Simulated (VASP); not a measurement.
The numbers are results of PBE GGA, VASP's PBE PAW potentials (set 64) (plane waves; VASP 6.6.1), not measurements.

A VASP calculation is set up with these files.

**INCAR**
```
! general
SYSTEM =Ho
PREC   =Accurate
ENCUT  =300
LREAL  =.False.
LASPH  =.True.

! electronic loop
EDIFF  =1E-6
NELM   =100
ALGO   =Normal
LMAXMIX=6

! smearing
ISMEAR =0
SIGMA  =0.05

! functional
GGA    =PE

! spin
ISPIN  =2

! ions
ISIF   =2

! output
LWAVE  =.False.
LCHARG =.False.
LORBIT =11
```

File POSCAR:
```
Ho
1
    3.5883280000     0.0000000000     0.0000000000
   -1.7941640000     3.1075830000     0.0000000000
    0.0000000000     0.0000000000     5.5014660000
Ho
2
Direct
  0.3333330000   0.6666670000   0.2500000000
  0.6666670000   0.3333330000   0.7500000000
```

**KPOINTS**
```
Automatic mesh
0
Gamma
4 4 3
0 0 0
```

POTCAR, in this order: Ho (PBE.64 set). Program: vasp_std. The INCAR's line for the spin-polarised start is left out here.

Output

OSZICAR:
```
       N       E                     dE             d eps       ncg     rms          rms(c)
DAV:   1     0.249094673305E+03    0.24909E+03   -0.11583E+04  1136   0.274E+03
DAV:   2     0.301567619211E+02   -0.21894E+03   -0.20728E+03  1126   0.312E+02
DAV:   3    -0.435195460480E+01   -0.34509E+02   -0.32788E+02  1218   0.110E+02
DAV:   4    -0.108081897689E+02   -0.64562E+01   -0.62862E+01  1799   0.393E+01
DAV:   5    -0.111103447635E+02   -0.30215E+00   -0.29979E+00  1465   0.108E+01    0.503E+01
DAV:   6    -0.283999650183E+02   -0.17290E+02   -0.51539E+01  1097   0.124E+02    0.101E+02
DAV:   7    -0.114994232070E+02    0.16901E+02   -0.57890E+01  1013   0.447E+01    0.349E+01
DAV:   8    -0.152970078124E+02   -0.37976E+01   -0.10308E+01  1093   0.431E+01    0.382E+01
DAV:   9    -0.124510026730E+02    0.28460E+01   -0.19409E+01  1166   0.250E+01    0.109E+01
DAV:  10    -0.127401068452E+02   -0.28910E+00   -0.79597E-01  1661   0.860E+00    0.206E+01
DAV:  11    -0.126976916318E+02    0.42415E-01   -0.20020E-01  1353   0.756E+00    0.173E+01
DAV:  12    -0.127074513335E+02   -0.97597E-02   -0.38364E-02  1572   0.282E+00    0.146E+01
DAV:  13    -0.127527083222E+02   -0.45257E-01   -0.14586E-02  1524   0.202E+00    0.962E+00
DAV:  14    -0.127751129343E+02   -0.22405E-01   -0.14847E-02  1504   0.258E+00    0.286E+00
DAV:  15    -0.127866154854E+02   -0.11503E-01   -0.97064E-03  1291   0.174E+00    0.329E+00
DAV:  16    -0.127818032858E+02    0.48122E-02   -0.10653E-02  1404   0.200E+00    0.162E+00
DAV:  17    -0.127863300131E+02   -0.45267E-02   -0.54504E-03  1580   0.649E-01    0.118E+00
DAV:  18    -0.127866633712E+02   -0.33336E-03   -0.12370E-03  1443   0.295E-01    0.102E+00
DAV:  19    -0.127866291570E+02    0.34214E-04   -0.13228E-04  1638   0.680E-02    0.104E+00
DAV:  20    -0.127869111544E+02   -0.28200E-03   -0.38827E-04  1453   0.423E-01    0.558E-01
DAV:  21    -0.127880121996E+02   -0.11010E-02   -0.59589E-04  1419   0.349E-01    0.445E-01
DAV:  22    -0.127884876734E+02   -0.47547E-03   -0.48698E-04  1469   0.350E-01    0.367E-01
DAV:  23    -0.127885864206E+02   -0.98747E-04   -0.16172E-04  1460   0.123E-01    0.365E-01
DAV:  24    -0.127886163035E+02   -0.29883E-04   -0.47485E-05  1448   0.897E-02    0.255E-01
DAV:  25    -0.127886004762E+02    0.15827E-04   -0.51428E-05  1341   0.111E-01    0.334E-01
DAV:  26    -0.127886382731E+02   -0.37797E-04   -0.16618E-05  1209   0.706E-02    0.272E-01
DAV:  27    -0.127886949183E+02   -0.56645E-04   -0.81254E-05  1442   0.154E-01    0.128E-01
DAV:  28    -0.127887045525E+02   -0.96342E-05   -0.22990E-05  1518   0.593E-02    0.967E-02
DAV:  29    -0.127887045018E+02    0.50733E-07   -0.92798E-06  1364   0.469E-02
   1 F= -.12788705E+02 E0= -.12778390E+02  d E =-.206284E-01  mag=     7.2239
```

### OUTCAR
```
------------------------ aborting loop because EDIFF is reached ----------------------------------------
  FORCE on cell =-STRESS in cart. coord.  units (eV):
  Direction    XX          YY          ZZ          XY          YZ          ZX
  --------------------------------------------------------------------------------------
  Total        0.4711074      0.4711074      1.4374276      0.0000000      0.0000000      0.0000000
  in kB       12.3037421     12.3037405     37.5407783      0.0000000      0.0000000      0.0000000
  external PRESSURE =      20.7160869 kB  Pullay stress =       0.0000000 kB
  volume of cell :       61.35
      direct lattice vectors                 reciprocal lattice vectors
     3.588328000  0.000000000  0.000000000     0.278681325  0.160896748  0.000000000
    -1.794164000  3.107583000  0.000000000     0.000000000  0.321793497  0.000000000
     0.000000000  0.000000000  5.501466000     0.000000000  0.000000000  0.181769732
 POSITION                                       TOTAL-FORCE (eV/Angst)
 -----------------------------------------------------------------------------------
     -0.00000      2.07172      1.37537        -0.000000     -0.000000      0.000000
      1.79417      1.03586      4.12610         0.000000      0.000000      0.000000
 -----------------------------------------------------------------------------------
    total drift:                               -0.001608      0.001333     -0.000011
  FREE ENERGIE OF THE ION-ELECTRON SYSTEM (eV)
  ---------------------------------------------------
  free  energy   TOTEN  =       -12.7887045018 eV

  energy  without entropy=      -12.7680760971  energy(sigma->0) =      -12.77839030

 total charge

# of ion       s       p       d       f       tot
--------------------------------------------------
    1        2.124   5.694   0.420  10.332  18.570
    2        2.124   5.694   0.420  10.332  18.570
--------------------------------------------------
tot          4.247  11.388   0.840  20.665  37.141

 magnetization (x)

# of ion       s       p       d       f       tot
--------------------------------------------------
    1        0.004  -0.017   0.055   3.440   3.482
    2        0.004  -0.017   0.055   3.440   3.482
--------------------------------------------------
tot          0.008  -0.034   0.109   6.880   6.963
```
(Selected blocks of OUTCAR.)

File OUTCAR:
```
 val. band max:        2.6854864061   @ k =   0.2500   0.2500   0.3333

 cond. band min:       2.6959850902   @ k =   0.2500   0.2500   0.0000


 Fermi energy:         2.6957463127

 spin component 1

 k-point     1 :       0.0000    0.0000    0.0000
  band No.  band energies     occupation
      1     -45.4470      1.00000
      2     -45.3753      1.00000
      3     -20.9770      1.00000
      4     -20.2115      1.00000
      5     -20.2115      1.00000
      6     -20.1789      1.00000
      7     -20.0811      1.00000
      8     -20.0811      1.00000
      9      -2.5848      1.00000
     10      -0.4102      1.00000
     11      -0.4101      1.00000
     12      -0.3427      1.00000
     13      -0.3427      1.00000
     14      -0.0813      1.00000
     15      -0.0743      1.00000
     16       0.3413      1.00000
     17       0.4216      1.00000
     18       0.4515      1.00000
     19       0.4684      1.00000
     20       0.4684      1.00000
     21       0.5007      1.00000
     22       0.5007      1.00000
     23       0.5847      1.00000
     24       0.7493      1.00000
     25       4.1375      0.00000
     26       4.8400      0.00000
     27       4.8400      0.00000
     28       5.3933      0.00000
     29       5.6511      0.00000

 k-point     2 :       0.2500   -0.0000    0.0000
  band No.  band energies     occupation
      1     -45.4240      1.00000
      2     -45.3706      1.00000
      3     -20.8473      1.00000
      4     -20.4407      1.00000
      5     -20.3144      1.00000
      6     -20.2888      1.00000
      7     -20.2532      1.00000
      8     -20.1104      1.00000
      9      -1.2169      1.00000
     10      -0.4468      1.00000
     11      -0.4182      1.00000
     12      -0.3759      1.00000
     13      -0.3460      1.00000
     14      -0.1332      1.00000
     15      -0.1272      1.00000
     16       0.3591      1.00000
     17       0.4220      1.00000
...
```

At this cut-off the stress carries a Pulay error, which pulls relaxed volumes low.  The run starts ferromagnetic, with 4 μB on each atom. It is metallic: the band maximum and minimum printed above are only the levels next to the Fermi energy on this mesh, not the edges of a gap. With neither a Hubbard U nor spin–orbit coupling, PBE puts partly filled 4f bands at the Fermi level, whereas in real holmium the 4f levels lie well away from it.

The structure comes from a computed database's Ho entry; how it stands against other phases isn't given here. The cell was not relaxed at this level. The k-mesh is coarse (spacing up to 0.51 per Å, 2π included), so the numbers may not be converged in it. The run is one of a series of settings (KPOINTS 4×4×3 Γ-centred mesh against the base run), some of them coarse on purpose.
